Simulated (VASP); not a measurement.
# BaSi2O5 in VASP: electric field gradients with PBE

Aim: the electric field gradients of BaSi2O5 with PBE.

Everything below comes from runs of VASP 6.6.1. Logs are shortened: lines on timing, memory, paths and dates and some standing lists are left out, and cuts for length are marked.

### 1 The cell of the first run

The cell holds a disordered packing, 32 atoms: a = 8.049 Å, b = 8.179 Å, c = 7.531 Å, α = 86.66°, β = 93.56°, γ = 85.33°.

### 2 Electric field gradients, PBE

INCAR

```
SYSTEM = BaSi2O5
PREC = Accurate ; ENCUT = 520
EDIFF = 1E-8 ; ISMEAR = 0
SIGMA = 0.01 ; LREAL = Auto
LASPH = .TRUE. ; NELM = 80
ALGO = Normal ; ISIF = 2
LWAVE = .FALSE. ; LCHARG = .FALSE.
GGA = PE ; LEFG = .TRUE.
ISYM = 0 ; NBANDS = 118
```

KPOINTS

```
regular mesh
0
G
  2 2 2
  0 0 0
```

POSCAR

```
BaSi2O5
1.0
    8.0381270500      0.3345350500     -0.2467959600
    0.3345350500      8.1687600000      0.2340109300
   -0.2467959600      0.2340109300      7.5234069800
Si Ba O
8 4 20
Direct
    0.5049897800      0.5755743000      0.7736763300
    0.7859758600      0.7738690000      0.8822176700
    0.3136666400      0.5664532200      0.0967974400
    0.7395909800      0.9106619400      0.2568871900
    0.2020185400      0.1078471100      0.5214500200
    0.5858547500      0.6167029900      0.4011037400
    0.1173725100      0.8856703400      0.2310115700
    0.0104237300      0.0460394800      0.8318395800
    0.9014868500      0.3688266700      0.1263858600
    0.4191014000      0.1542583600      0.9845263800
    0.0684948200      0.5018524100      0.6257716200
    0.6757895400      0.2162003100      0.5658865400
    0.7088530500      0.8247509600      0.0694552200
    0.6226271200      0.8134903400      0.3926266500
    0.2407548300      0.3904104000      0.0963916700
    0.6850317100      0.1047904300      0.2344289500
    0.0495503900      0.2385856300      0.4429769300
    0.1436519600     -0.0167664500      0.6906941900
    0.9308728200      0.6292359500      0.8973480700
    0.6189768400      0.7324949100      0.7668743600
    0.1908341100      0.7001450200      0.1963133000
    0.4961267400      0.5658872000      0.2108685300
    0.3633171400      0.1867016200      0.6092457700
    0.9614774300      0.2401172400      0.8178003700
    0.0934989900      0.9951489100      0.0385549000
    0.3383002000      0.6308053900      0.8847728400
    0.9401775400      0.8693770300      0.3246711800
    0.7591831000      0.5020009200      0.4377194200
    0.5881363800      0.3988107100      0.8530045300
    0.8384356200      0.9515538000      0.7912400500
    0.2457162200      0.9775175300      0.3598914500
    0.4490684100      0.5751163600      0.5549716700
```

Potentials or basis: VASP PAW PBE potentials, release 64 (Si, Ba_sv, O).

Command:

```sh
cat potpaw_PBE.64/Si/POTCAR potpaw_PBE.64/Ba_sv/POTCAR potpaw_PBE.64/O/POTCAR > POTCAR
mpirun -np 1 vasp_std > vasp.out
```

OUTCAR:

```text
SYSTEM = BaSi2O5
   PREC = Accurate
   ENCUT = 520
   EDIFF = 1E-8
   ISMEAR = 0
   LREAL = Auto
   LASPH = .TRUE.
   NELM = 80
   ISIF = 2
   GGA = PE
   ISYM = 0

 ion  position               nearest neighbor table
   1  0.505  0.576  0.774-  29 1.61  20 1.64  26 1.67  32 1.68   6 2.93   3 2.96   2 2.99  12 3.62
                            11 3.73  10 3.84
   2  0.786  0.774  0.882-  19 1.59  20 1.62  13 1.64  30 1.67   1 2.99   8 3.00   4 3.13   9 3.71
                            11 3.75
   3  0.314  0.566  0.097-  15 1.60  22 1.65  21 1.66  26 1.68   1 2.96   6 3.14  10 3.57   9 3.82

   4  0.740  0.911  0.257-  16 1.61  13 1.63  14 1.65  27 1.66   6 2.97   7 3.05   2 3.13  12 3.54
                            10 3.59
   5  0.202  0.108  0.521-  23 1.62  17 1.62  31 1.70  18 1.70   8 2.92   7 3.01  11 3.46  10 3.86

   6  0.586  0.617  0.401-  28 1.62  22 1.65  14 1.66  32 1.69   1 2.93   4 2.97   3 3.14  12 3.44
                             9 3.89
   7  0.117  0.886  0.231-  21 1.62  31 1.63  27 1.64  25 1.65   5 3.01   4 3.05  10 3.89
   8  0.010  0.046  0.832-  24 1.60  18 1.63  30 1.66  25 1.67   5 2.92   2 3.00  12 3.41  10 3.61
                             9 3.63
   9  0.901  0.369  0.126-  24 2.66  19 2.70  17 2.72  15 2.77  28 2.90  16 2.99  29 3.14   8 3.63
                             2 3.71   3 3.82   6 3.89  12 4.06  11 4.15  11 4.19  10 4.48  10 4.60
  10  0.419  0.154  0.985-  15 2.53  29 2.69  16 2.75  23 2.83  25 3.06   3 3.57   4 3.59   8 3.61
                             1 3.84   5 3.86   7 3.89  12 3.91   9 4.48  11 4.49   9 4.60
  11  0.068  0.502  0.626-  19 2.61  17 2.63  24 2.74  28 2.79  26 3.12  32 3.24   5 3.46   1 3.73
                             2 3.75  12 4.10   9 4.15   9 4.19  10 4.49
  12  0.676  0.216  0.566-  23 2.58  28 2.63  16 2.71  29 2.79  30 2.85  24 2.92  17 3.22  32 3.32
                             8 3.41   6 3.44   4 3.54   1 3.62  10 3.91   9 4.06  11 4.10
  13  0.709  0.825  0.069-   4 1.63   2 1.64
  14  0.623  0.813  0.393-   4 1.65   6 1.66
  15  0.241  0.390  0.096-   3 1.60  10 2.53   9 2.77
  16  0.685  0.105  0.234-   4 1.61  12 2.71  10 2.75   9 2.99
  17  0.050  0.239  0.443-   5 1.62  11 2.63   9 2.72  12 3.22
  18  0.144  0.983  0.691-   8 1.63   5 1.70
  19  0.931  0.629  0.897-   2 1.59  11 2.61   9 2.70
  20  0.619  0.732  0.767-   2 1.62   1 1.64
  21  0.191  0.700  0.196-   7 1.62   3 1.66
  22  0.496  0.566  0.211-   3 1.65   6 1.65
  23  0.363  0.187  0.609-   5 1.62  12 2.58  10 2.83
  24  0.961  0.240  0.818-   8 1.60   9 2.66  11 2.74  12 2.92
  25  0.093  0.995  0.039-   7 1.65   8 1.67  10 3.06
  26  0.338  0.631  0.885-   1 1.67   3 1.68  11 3.12
  27  0.940  0.869  0.325-   7 1.64   4 1.66
  28  0.759  0.502  0.438-   6 1.62  12 2.63  11 2.79   9 2.90
  29  0.588  0.399  0.853-   1 1.61  10 2.69  12 2.79   9 3.14
  30  0.838  0.952  0.791-   8 1.66   2 1.67  12 2.85
  31  0.246  0.978  0.360-   7 1.63   5 1.70
  32  0.449  0.575  0.555-   1 1.68   6 1.69  11 3.24  12 3.32

IMPORTANT INFORMATION: All symmetrisations will be switched off!
NOSYMM: (Re-)initialisation of all symmetry stuff for point group C_1.

----------------------------------------------------------------------------------------

                                     Primitive cell

  volume of cell :     492.1801

  direct lattice vectors                    reciprocal lattice vectors
     8.038127050  0.334535050 -0.246795960     0.124755444 -0.005231005  0.004255154
     0.334535050  8.168760000  0.234010930    -0.005231005  0.122746114 -0.003989539
    -0.246795960  0.234010930  7.523406980     0.004255154 -0.003989539  0.133182181

  length of vectors
     8.048870009  8.178955603  7.531090356     0.124937547  0.122922286  0.133309850

  position of ions in fractional coordinates (direct lattice)
     0.504989780  0.575574300  0.773676330
     0.785975860  0.773869000  0.882217670
     0.313666640  0.566453220  0.096797440
     0.739590980  0.910661940  0.256887190
     0.202018540  0.107847110  0.521450020
     0.585854750  0.616702990  0.401103740
[... 24 lines left out ...]
     0.245716220  0.977517530  0.359891450
     0.449068410  0.575116360  0.554971670

  ion indices of the primitive-cell ions
   primitive index   ion index
                 1           1
                 2           2
                 3           3
                 4           4
                 5           5
                 6           6
[... 24 lines left out ...]
                31          31
                32          32

[... 69 lines left out ...]
   ISMEAR =     0;   SIGMA  =   0.01  broadening in eV -4-tet -1-fermi 0-gaus
   EFERMI_NEDOS =   21; number of points for ismear=-14 and -15
   IALGO  =     38    algorithm
   IMIX   =      4    mixing-type and parameters
     AMIX     =   0.40;   BMIX     =  1.00
     AMIX_MAG =   1.60;   BMIX_MAG =  1.00
  volume/ion in A,a.u.               =      15.38       103.79
  Fermi-wavevector in a.u.,A,eV,Ry     =   1.196191  2.260473 19.468211  1.430873
  Thomas-Fermi vector in A             =   2.332138
   LORBIT       =      0    0 simple, 1 ext, 2 COOP (PROOUT), +10 PAW based schemes
   GGA     = PE    functional components
   LHFCALC =     F    Hartree Fock is set to
   AEXX    =    0.0000 exact exchange contribution
   IVDW    =     0    specifies the selected vdW correction
   LEPSILON=     F    determine dielectric tensor
   LRPA    =     F    only Hartree local field effects (RPA)
 non-spin polarized calculation
 Gauss-broadening in eV      SIGMA  =   0.01
  energy-cutoff  :      520.00
  volume of cell :      492.18
 maximum number of plane-waves:     13282
 NGX is ok and might be reduce to    60
   NGX = 29   NGY = 31   NGZ = 29

 number of electron     191.9999996 magnetization

 Free energy of the ion-electron system (eV)
  ---------------------------------------------------
  ext. energy  EPLUGINS =         0.00000000
  ---------------------------------------------------
  free energy    TOTEN  =      -241.56179532 eV

  energy without entropy =     -241.56179532  energy(sigma->0) =     -241.56179532

 E-fermi :   1.6301     XC(G=0):  -9.1242

 val. band max:        1.5843061480   @ k =   0.0000   0.0000   0.0000
 cond. band min:       5.8341035397   @ k =   0.0000   0.0000   0.0000
 fundamental gap:      4.2497973917
 Fermi energy:         1.6300815797

 k-point     1 :       0.0000    0.0000    0.0000
  band No.  band energies     occupation
      1     -24.0137      2.00000
      2     -23.7693      2.00000
      3     -23.4052      2.00000
      4     -23.3224      2.00000
      5     -18.4627      2.00000
      6     -17.9868      2.00000
[... 877 lines left out ...]
    107       8.3664      0.00000
    108       8.4379      0.00000
 [bands above 108 left out]

------------------------ aborting loop because EDIFF is reached ----------------------------------------

  FORCE on cell =-STRESS in cart. coord.  units (eV):
  Direction    XX          YY          ZZ          XY          YZ          ZX
  --------------------------------------------------------------------------------------
  -------------------------------------------------------------------------------------
  Total        1.6975764      2.0595424      1.6086357      0.0150434      0.2846450     -0.2136721
  in kB        5.5260636      6.7043594      5.2365380      0.0489701      0.9265953     -0.6955597
  external PRESSURE =       5.8223203 kB  Pullay stress =       0.0000000 kB

 VOLUME and BASIS-vectors are now :
 -----------------------------------------------------------------------------
  energy-cutoff  :      520.00
  volume of cell :      492.18
      direct lattice vectors                 reciprocal lattice vectors
     8.038127050  0.334535050 -0.246795960     0.124755444 -0.005231005  0.004255154
     0.334535050  8.168760000  0.234010930    -0.005231005  0.122746114 -0.003989539
    -0.246795960  0.234010930  7.523406980     0.004255154 -0.003989539  0.133182181

 POSITION                                       TOTAL-FORCE (eV/Angst)
 -----------------------------------------------------------------------------------
      4.06078      5.05171      5.83074        -0.025134      0.050927     -0.019308
      6.35893      6.79094      6.62440        -0.024920      0.027522      0.001610
      2.68690      4.75480      0.78339        -0.014801      0.054281      0.015499
      6.18618      7.74651      1.96324        -0.005096     -0.018208      0.018099
      1.53124      1.07058      3.89846         0.000383     -0.052670     -0.013795
      4.81649      5.32755      3.01740        -0.018175      0.034099     -0.009274
[... 24 lines left out ...]
      2.21329      8.15153      2.87572         0.009582      0.014156      0.019150
      3.66510      4.97809      4.19903        -0.014155      0.008952     -0.011735
 -----------------------------------------------------------------------------------
    total drift:                                0.000178      0.013910      0.005667

  FREE ENERGIE OF THE ION-ELECTRON SYSTEM (eV)
  ---------------------------------------------------
  free  energy   TOTEN  =      -241.5617953215 eV

  energy  without entropy=     -241.5617953215  energy(sigma->0) =     -241.56179532

 Electric field gradients (V/A^2)
---------------------------------------------------------------------
 ion       V_xx      V_yy      V_zz      V_xy      V_xz      V_yz
---------------------------------------------------------------------
   1      18.185   -26.798     8.613     7.651     5.076    17.119
   2     -17.809    -8.719    26.528    25.941    -3.861    -8.455
   3      13.374   -24.710    11.336   -26.373    -3.131    -8.389
   4      13.972   -31.264    17.292     4.400     5.585     1.718
   5     -23.883     7.800    16.083     3.136   -35.002     0.592
   6     -14.621    -4.152    18.773    11.537    -7.218     6.068
[... 24 lines left out ...]
  31     -20.265    -2.298    22.562    26.679    15.881    66.101
  32      -5.693   -59.851    65.544    11.147   -33.119   -17.750
---------------------------------------------------------------------

 Electric field gradients after diagonalization (V/A^2)
 (convention: |V_zz| > |V_xx| > |V_yy|)
----------------------------------------------------------------------
 ion       V_xx      V_yy      V_zz     asymmetry (V_yy - V_xx)/ V_zz
----------------------------------------------------------------------
   1      24.822     9.424   -34.246       0.450
   2      31.073     8.623   -39.696       0.566
   3      26.935    12.812   -39.746       0.355
   4      21.764     9.953   -31.717       0.372
   5      36.444     7.934   -44.378       0.642
   6      20.891     3.208   -24.099       0.734
[... 24 lines left out ...]
  31     -60.321   -25.219    85.540       0.410
  32     -63.182   -18.383    81.565       0.549
----------------------------------------------------------------------

           NMR quadrupolar parameters

 Cq : quadrupolar parameter    Cq=e*Q*V_zz/h
 eta: asymmetry parameters     (V_yy - V_xx)/ V_zz
 Q  : nuclear electric quadrupole moment in mb (millibarn)
----------------------------------------------------------------------
 ion       Cq(MHz)       eta       Q (mb)
----------------------------------------------------------------------
   1      -0.083       0.450       1.000
   2      -0.096       0.566       1.000
   3      -0.096       0.355       1.000
   4      -0.077       0.372       1.000
   5      -0.107       0.642       1.000
   6      -0.058       0.734       1.000
[... 24 lines left out ...]
  31       0.207       0.410       1.000
  32       0.197       0.549       1.000
----------------------------------------------------------------------
```

It took 18 min on 1 thread of Intel Xeon Platinum 8259CL at 2.50GHz (Skylake/Cascade Lake), shared host; peak memory 0.66 GiB.

Results:

- Free energy: -241.5618 eV
- Pressure: 0.6 GPa
- Largest force: 0.177 eV/Å
- Band gap on the k mesh: 4.25 eV
- Largest electric field gradient by atom: Si -34.2, -39.7, -31.7, -44.4, -24.1, +16.1, -31.6 (each value once); Ba -157.0, -42.0, -154.9, +90.1; O +78.1, +88.6, +46.1, +47.4, +48.8, +74.2, +44.1, +76.6, +93.7, +90.9, +46.0, +42.7, +89.4, +83.3, +85.6, +45.2, +48.9, +71.9, +85.5, +81.6 V/Å²

Forces in eV/Å, atoms in the order of the input:
```
Si  -0.025  0.051 -0.019
Si  -0.025  0.028  0.002
Si  -0.015  0.054  0.015
Si  -0.005 -0.018  0.018
Si   0.000 -0.053 -0.014
Si  -0.018  0.034 -0.009
Si   0.008 -0.027 -0.009
Si   0.007 -0.018  0.022
Ba  -0.062 -0.005  0.047
Ba   0.012 -0.175 -0.019
Ba   0.107  0.115 -0.043
Ba   0.081 -0.077  0.011
O    0.015 -0.002 -0.007
O    0.000 -0.005 -0.005
O   -0.070  0.048  0.056
O    0.027  0.019 -0.025
O   -0.017 -0.100 -0.035
O    0.027 -0.023 -0.017
O   -0.003  0.057  0.050
O   -0.009 -0.002 -0.001
O    0.014  0.011 -0.012
O   -0.006  0.013  0.002
O   -0.065  0.009  0.007
O   -0.008 -0.014 -0.038
O   -0.023 -0.019 -0.010
O    0.011  0.009  0.008
O   -0.017 -0.008  0.008
O    0.026  0.068 -0.024
O    0.037  0.034  0.021
O    0.002 -0.028  0.015
O    0.010  0.014  0.019
O   -0.014  0.009 -0.012
```

Electric field gradients, principal values (V/Å²):
```csv
atom,least,middle,greatest (by size)
1 Si,9.424,24.822,-34.246
2 Si,8.623,31.073,-39.696
3 Si,12.812,26.935,-39.746
4 Si,9.953,21.764,-31.717
5 Si,7.934,36.444,-44.378
6 Si,3.208,20.891,-24.099
7 Si,-0.056,-16.070,16.126
8 Si,2.330,29.274,-31.603
9 Ba,47.727,109.293,-157.020
10 Ba,10.201,31.845,-42.046
11 Ba,20.647,134.244,-154.891
12 Ba,-25.516,-64.569,90.085
13 O,-30.816,-47.319,78.135
14 O,-29.063,-59.512,88.575
15 O,-15.104,-31.008,46.112
16 O,-21.899,-25.511,47.409
17 O,-21.167,-27.613,48.780
18 O,-19.930,-54.308,74.238
19 O,-14.466,-29.635,44.101
20 O,-20.798,-55.817,76.615
21 O,-30.633,-63.023,93.656
22 O,-37.223,-53.686,90.909
23 O,-11.551,-34.479,46.030
24 O,-12.842,-29.858,42.700
25 O,-32.016,-57.367,89.383
26 O,-22.287,-60.981,83.268
27 O,-22.290,-63.290,85.580
28 O,-18.869,-26.361,45.230
29 O,-18.943,-29.965,48.908
30 O,-8.057,-63.877,71.934
31 O,-25.219,-60.321,85.540
32 O,-18.383,-63.182,81.565
```

Caveat: without QUAD_EFG the Cq values of the log hold for a quadrupole moment of 1 mb, not for the nuclei; spin-orbit coupling is left out, which moves the levels of the heavy elements.
